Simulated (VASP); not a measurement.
Input of a VASP 6.6.1 run:

Contents of INCAR:

```
SYSTEM = LaHg
ALGO     = Fast           ! electronic algorithm
EDIFF    = 1E-7           ! SCF threshold, eV
ENCUT    = 520            ! plane-wave cutoff, eV
GGA      = PE             ! functional
ISIF     = 2              ! what is computed and relaxed
ISMEAR   = 0              ! smearing method
LASPH    = .TRUE.         ! aspherical terms in the spheres
LCHARG   = .FALSE.        ! write CHGCAR
LREAL    = .FALSE.        ! projectors in reciprocal space
LWAVE    = .FALSE.        ! write WAVECAR
NBANDS   = 18             ! bands
NELM     = 100            ! most SCF steps
PREC     = Accurate       ! precision mode
SIGMA    = 0.1            ! smearing width, eV
```

The input KPOINTS:

```
k-points
0
G
  12 12 12
  0 0 0
```

The input POSCAR:

```
LaHg
1.0
    3.9147911336      0.0000000000      0.0000000000
    0.0000000000      3.9147911336      0.0000000000
    0.0000000000      0.0000000000      3.9147911336
La Hg
1 1
Direct
    0.0000000000      0.0000000000      0.0000000000
    0.5000000000      0.5000000000      0.5000000000
```

Potentials or basis: VASP PAW PBE potentials, release 64 (La, Hg).

Run with:

```console
$ cat potpaw_PBE.64/La/POTCAR potpaw_PBE.64/Hg/POTCAR > POTCAR
$ mpirun -np 1 vasp_std > vasp.out
```

(1) Estimate the pressure.

(2) Predict the band gap on the k mesh.

Answers

(1) 0.0 GPa.

(2) none (metal or under the smearing width).

Time and hardware: the PBE single point behind this (2 atoms in its input) needed 5 min of wall time on one MPI rank of Intel Xeon Platinum 8488C (Sapphire Rapids). The host was shared with other jobs, which can slow a run.
